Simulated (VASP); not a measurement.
# A vacancy on the Al site in TiAl3

Wanted: what a vacancy on the Al site costs in TiAl3 and how the lattice relaxes round it. The start is a computed cell from the Materials Project.

Main program and level: VASP 6.6.1; LDA; plane waves and PAW (Ti, Al), in the first sound run; inputs show where later runs differ.

## Step 1: The host crystal

It takes space group I4/mmm (No. 139, tetragonal). Conventional cell: a = 3.822 Å, b = 3.822 Å, c = 8.561 Å, α = 90.00°, β = 90.00°, γ = 90.00°. Nearest to Ti lie 12 Al at 2.70 to 2.87 Å. Nearest to Al lie 8 Al at 2.70 to 2.87 Å and 4 Ti at 2.87 Å. Nearest to Al lie 4 Ti at 2.70 Å and 8 Al at 2.87 Å. Farther neighbours are not listed.

As a file:

```cif
data_structure
_symmetry_space_group_name_H-M 'P 1'
_symmetry_Int_Tables_number 1
_cell_length_a 5.0625
_cell_length_b 5.0625
_cell_length_c 5.0625
_cell_angle_alpha 135.642
_cell_angle_beta 135.642
_cell_angle_gamma 64.535
_cell_volume 62.54
loop_
_atom_site_label
_atom_site_type_symbol
_atom_site_fract_x
_atom_site_fract_y
_atom_site_fract_z
_atom_site_occupancy
Ti1 Ti 0.00000 0.00000 0.00000 1
Al2 Al 0.25000 0.75000 0.50000 1
Al3 Al 0.75000 0.25000 0.50000 1
Al4 Al 0.50000 0.50000 0.00000 1
```

## Step 2: Relaxing the host crystal

The later steps need the crystal at this functional's own lattice; a raised cutoff keeps the stress reliable while the cell changes.

Contents of INCAR:

```
SYSTEM = TiAl3
PREC = Accurate
ENCUT = 350
EDIFF = 1E-06
NELM = 120
ISMEAR = 1
SIGMA = 0.15
LREAL = .FALSE.
ALGO = Normal
GGA = CA
NBANDS = 12
LASPH = .TRUE.
LORBIT = 11
LWAVE = .FALSE.
LCHARG = .FALSE.
KPAR = 4
IBRION = 2
NSW = 40
ISIF = 3
EDIFFG = -0.02
POTIM = 0.4
```

Contents of POSCAR:

```
TiAl3
1.0
   -1.9111067713      1.9111067713      4.2806687947
    1.9111067713     -1.9111067713      4.2806687947
    1.9111067713      1.9111067713     -4.2806687947
Ti Al
1 3
Direct
    0.0000000000      0.0000000000      0.0000000000
    0.2500000000      0.7500000000      0.5000000000
    0.7500000000      0.2500000000      0.5000000000
    0.5000000000      0.5000000000      0.0000000000
```

Contents of KPOINTS:

```
Automatic mesh
0
Gamma
9 9 9
0 0 0
```

The projector-augmented-wave data sets are Ti and Al (LDA family, release 64).

The run is started by

```sh
$ mpirun -np 4 vasp_std
```

What it wrote:

```text
[banner, memory and clock lines left out]
running    4 mpi-ranks, on    1 nodes
 distrk:  each k-point on    1 cores,    4 groups
 distr:  one band on    1 cores,    1 groups

 POSCAR found type information on POSCAR TiAl
 POSCAR found :  2 types and       4 ions
 LDA part: xc-table for (Slater(with rela. corr.)+CA(PZ))
 , standard interpolation
 POSCAR, INCAR and KPOINTS ok, starting setup
 FFT: planning ... GRIDC
 FFT: planning ... GRID_SOFT
 FFT: planning ... GRID
 WAVECAR not read
 entering main loop
       N       E                     dE             d eps       ncg     rms          rms(c)
DAV:   1     0.184641240199E+02    0.18464E+02   -0.37574E+03  1816   0.629E+02
DAV:   2    -0.223607792053E+02   -0.40825E+02   -0.38007E+02  1844   0.126E+02
DAV:   3    -0.246094251640E+02   -0.22486E+01   -0.21401E+01  2588   0.284E+01
DAV:   4    -0.246509123242E+02   -0.41487E-01   -0.41402E-01  2220   0.386E+00
DAV:   5    -0.246515811748E+02   -0.66885E-03   -0.66876E-03  2380   0.507E-01    0.136E+01
DAV:   6    -0.234261526495E+02    0.12254E+01   -0.17602E+01  2700   0.311E+01    0.503E+00
DAV:   7    -0.229011013163E+02    0.52505E+00   -0.68543E+00  2708   0.246E+01    0.458E+00
DAV:   8    -0.227641073796E+02    0.13699E+00   -0.86739E-01  2716   0.885E+00    0.118E+00
DAV:   9    -0.227441488343E+02    0.19959E-01   -0.16485E-01  2704   0.383E+00    0.297E-01
DAV:  10    -0.227428497420E+02    0.12991E-02   -0.53432E-03  2728   0.653E-01    0.665E-02
DAV:  11    -0.227428148218E+02    0.34920E-04   -0.31190E-04  2816   0.144E-01    0.259E-02
DAV:  12    -0.227428120884E+02    0.27334E-05   -0.22687E-05  2568   0.383E-02    0.662E-03
DAV:  13    -0.227428119785E+02    0.10987E-06   -0.26965E-06  2276   0.152E-02
   1 F= -.22742812E+02 E0= -.22743236E+02  d E =-.227428E+02
 curvature:   0.00 expect dE= 0.000E+00 dE for cont linesearch  0.000E+00
 trial: gam= 0.00000 g(F)=  0.111E-49 g(S)=  0.569E-01 ort = 0.000E+00 (trialstep = 0.100E+01)
 search vector abs. value=  0.569E-01
 bond charge predicted
       N       E                     dE             d eps       ncg     rms          rms(c)
DAV:   1    -0.227718322039E+02   -0.29020E-01   -0.57714E-01  1828   0.750E+00    0.126E+00
DAV:   2    -0.227674905074E+02    0.43417E-02   -0.32634E-02  2380   0.182E+00    0.418E-01
DAV:   3    -0.227653104616E+02    0.21800E-02   -0.15682E-02  2684   0.116E+00    0.462E-01
DAV:   4    -0.227640713224E+02    0.12391E-02   -0.24400E-03  2588   0.507E-01    0.551E-02
DAV:   5    -0.227640548645E+02    0.16458E-04   -0.57687E-05  2104   0.591E-02    0.297E-02
DAV:   6    -0.227640543578E+02    0.50665E-06   -0.29033E-06  2228   0.114E-02
   2 F= -.22764054E+02 E0= -.22764395E+02  d E =-.212424E-01
 trial-energy change:   -0.021242  1 .order   -0.020551   -0.056937    0.015835
 step:   0.7918(harm=  0.7824)  dis= 0.00000  next Energy=   -22.765697 (dE=-0.229E-01)
 bond charge predicted
       N       E                     dE             d eps       ncg     rms          rms(c)
DAV:   1    -0.227660882329E+02   -0.20334E-02   -0.24886E-02  1840   0.155E+00    0.269E-01
DAV:   2    -0.227659088849E+02    0.17935E-03   -0.15186E-03  2408   0.395E-01    0.910E-02
DAV:   3    -0.227658055677E+02    0.10332E-03   -0.74409E-04  2656   0.251E-01    0.100E-01
DAV:   4    -0.227657507078E+02    0.54860E-04   -0.10599E-04  2564   0.105E-01    0.115E-02
DAV:   5    -0.227657500460E+02    0.66180E-06   -0.21512E-06  2020   0.111E-02
   3 F= -.22765750E+02 E0= -.22766108E+02  d E =-.229381E-01
 curvature:  -0.39 expect dE=-0.758E-05 dE for cont linesearch -0.201E-06
 trial: gam= 0.00335 g(F)=  0.199E-49 g(S)=  0.194E-04 ort =-0.171E-03 (trialstep = 0.958E+00)
 search vector abs. value=  0.189E-04
 reached required accuracy - stopping structural energy minimisation
```

The job ended after 40 s (4 MPI ranks of AMD EPYC 7R43, shared host; peak memory 0.58 GiB; 2.6 min of CPU time).

The logs omit lines about the potential files and the build; timing stands in the text.

From OUTCAR (step 2):

```text
ion  position               nearest neighbor table
   1  0.000  0.000  0.000-   4 2.70   4 2.70   4 2.70   4 2.70   3 2.87   2 2.87   3 2.87   2 2.87
                             3 2.87   3 2.87   2 2.87   2 2.87
   2  0.250  0.750  0.500-   3 2.70   3 2.70   3 2.70   3 2.70   4 2.87   1 2.87   4 2.87   4 2.87
                             1 2.87   1 2.87   4 2.87   1 2.87
   3  0.750  0.250  0.500-   2 2.70   2 2.70   2 2.70   2 2.70   4 2.87   1 2.87   4 2.87   1 2.87
                             4 2.87   4 2.87   1 2.87   1 2.87
   4  0.500  0.500  0.000-   1 2.70   1 2.70   1 2.70   1 2.70   3 2.87   2 2.87   3 2.87   3 2.87
                             2 2.87   2 2.87   3 2.87   2 2.87

  LATTYP: Found a body centered tetragonal cell.
 ALAT       =     3.8222135426
 C/A-ratio  =     2.2398899208

 Subroutine GETGRP returns: Found 16 space group operations
 (whereof 16 operations were pure point group operations)

The static configuration has the point symmetry D_4h.

 Found     75 irreducible k-points:

   k-points           NKPTS =     75   k-points in BZ     NKDIM =     75   number of bands    NBANDS=     12

   dimension x,y,z NGX =    32 NGY =   32 NGZ =   32
   dimension x,y,z NGXF=    64 NGYF=   64 NGZF=   64

   ENCUT  =  350.0 eV  25.72 Ry    5.07 a.u.   7.72  7.72  7.72*2*pi/ulx,y,z

   NELECT =      13.0000    total number of electrons

 k-points in reciprocal lattice and weights: Automatic mesh
   0.00000000  0.00000000  0.00000000       0.001
   0.11111111  0.00000000  0.00000000       0.011
   0.22222222  0.00000000  0.00000000       0.011
   0.33333333 -0.00000000  0.00000000       0.011
   0.44444444  0.00000000  0.00000000       0.011
   0.11111111  0.11111111  0.00000000       0.011
   0.22222222  0.11111111  0.00000000       0.022
   0.33333333  0.11111111  0.00000000       0.022
   0.44444444  0.11111111  0.00000000       0.022
[...]
-0.44444444  0.44444444  0.44444444       0.005
  -0.44444444 -0.44444444  0.44444444       0.003

 average (electrostatic) potential at core
       1 -22.6892       2 -70.8404       3 -70.8404       4 -70.9258

 E-fermi :   6.9673

 k-point     1 :       0.0000    0.0000    0.0000
  band No.  band energies     occupation
    ...
      2       4.0741      2.00000
      3       4.3476      2.00000
      4       5.5045      2.00000
      5       5.7279      2.00000
      6       5.7279      2.00000
      7       7.8240     -0.00000
      8       8.8382     -0.00000
      9       8.8382     -0.00000
     10       9.2821     -0.00000
     11       9.6298     -0.00000
    ...

 k-point     2 :       0.1111    0.0000    0.0000
  band No.  band energies     occupation
    ...
      2       3.5575      2.00000
      3       4.7461      2.00000
      4       5.2326      2.00000
      5       5.5523      2.00000
      6       5.8245      2.00000
      7       7.3965     -0.00040
      8       8.4407     -0.00000
      9       9.0909     -0.00000
     10       9.3388     -0.00000
     11      10.0147      0.00000
    ...

 k-point     3 :       0.2222    0.0000    0.0000
  band No.  band energies     occupation
    ...
      3       3.9762      2.00000
      4       4.9758      2.00000
      5       5.9540      2.00000
      6       6.0489      2.00000
      7       6.9114      1.58427
      8       8.0641     -0.00000
      9       9.0380     -0.00000
     10       9.8305     -0.00000
     11      10.5017      0.00000
     12      11.3007      0.00000

  Total       -0.0111335     -0.0111335      0.0420160      0.0000000      0.0000000      0.0000000
  in kB       -0.2945597     -0.2945597      1.1116253      0.0000000      0.0000000      0.0000000
  external PRESSURE =       0.1741686 kB  Pullay stress =       0.0000000 kB

  energy-cutoff  :      350.00
  volume of cell :       60.56
      direct lattice vectors                 reciprocal lattice vectors
    -1.889366927  1.889366927  4.241060846     0.000000000  0.264638908  0.117895031
     1.889366927 -1.889366927  4.241060846     0.264638908  0.000000000  0.117895031
     1.889366927  1.889366927 -4.241060846     0.264638908  0.264638908  0.000000000

 POSITION                                       TOTAL-FORCE (eV/Angst)
 -----------------------------------------------------------------------------------
      0.00000      0.00000      0.00000        -0.000000     -0.000000      0.000000
      1.88937     -0.00000      2.12053         0.000000     -0.000000      0.000000
     -0.00000      1.88937      2.12053         0.000000      0.000000     -0.000000
      0.00000      0.00000      4.24106        -0.000000     -0.000000      0.000000
 -----------------------------------------------------------------------------------
    total drift:                                0.000000     -0.000000     -0.000000

  FREE ENERGIE OF THE ION-ELECTRON SYSTEM (eV)
  ---------------------------------------------------
  free  energy   TOTEN  =       -22.7657500460 eV

  energy  without entropy=      -22.7668248382  energy(sigma->0) =      -22.76610831

 reached required accuracy - stopping structural energy minimisation

 total charge
# of ion       s       p       d       tot
------------------------------------------
    1        0.415   0.586   2.683   3.685
    2        0.418   0.427   0.000   0.845
    3        0.418   0.427   0.000   0.845
    4        0.458   0.393   0.000   0.851
--------------------------------------------------
tot          1.710   1.833   2.683   6.226

[... 3 further parts left out ...]
```

CONTCAR:

```
TiAl3
   1.00000000000000
    -1.8893669268306967    1.8893669268306967    4.2410608457078594
     1.8893669268306967   -1.8893669268306967    4.2410608457078594
     1.8893669268306967    1.8893669268306967   -4.2410608457078594
  Ti              Al
     1     3
Direct
     0.0000000000000000    0.0000000000000000    0.0000000000000000
     0.2500000000000000    0.7500000000000000    0.5000000000000000
     0.7500000000000000    0.2500000000000000    0.5000000000000000
     0.5000000000000000    0.5000000000000000    0.0000000000000000
```

This run has no spin polarisation. Its electron count is odd, so without a moment it is a metal by construction. The data set Ti keeps the semicore shell frozen, which is cheaper and a little less accurate. The run keeps the 16 symmetry operations of its start, so it cannot find a distortion of lower symmetry.

The steps of the relaxation:

```tsv
step	energy less that of the first step (eV)	largest force (eV/Å)	pressure (GPa)	volume (Å³)
1	0.0000	0.0000	-3.58	62.54
2	-0.0212	0.0000	1.04	60.04
3	-0.0229	0.0000	0.02	60.56
```

```tsv
conventional cell, symmetrised	before	after	change
a (Å)	3.822	3.779	-1.1 %
b (Å)	3.822	3.779	-1.1 %
c (Å)	8.561	8.482	-0.9 %
volume (Å³/atom)	15.63	15.14	-3.2 %
```

The relaxed structure:

```xyz
4
Lattice="-1.8894 1.8894 4.2411 1.8894 -1.8894 4.2411 1.8894 1.8894 -4.2411" Properties=species:S:1:pos:R:3 pbc="T T T"
Ti    0.0000    0.0000    0.0000
Al    1.8894    0.0000    2.1205
Al    0.0000    1.8894    2.1205
Al    0.0000    0.0000    4.2411
```

Numbers from this step:

```yaml
electronic_cycles: 24
electrons: 13
free_energy_toten: -22.77 eV
energy_at_zero_smearing: -22.77 eV
fermi_energy: 6.967 eV
labelled_metallic_from_the_levels_on_this_mesh: yes
```

The run ended after 3 ionic steps, 0.023 eV below its first step, once forces and stress met EDIFFG = -0.02.

(Part 1 of 5 ends here.)

[Lines on the potential files, build, host, timing and source positions are cut from VASP's logs without a mark.]

[Logs are printed without paths, hosts, clocks, repeated set-up lines and the standing remarks that a program may print on its own settings, such as how far it seeks lower states.]

[Hosts, paths, dates, database ids (printed as entryN), source tags and the programs' standing remarks are cut or masked in the printed files.]

[In band tables of VASP the shares of atoms and orbitals are scaled to a sum of 1 inside the atoms' spheres.]

[Runs that stopped without an error message from VASP are left out.]
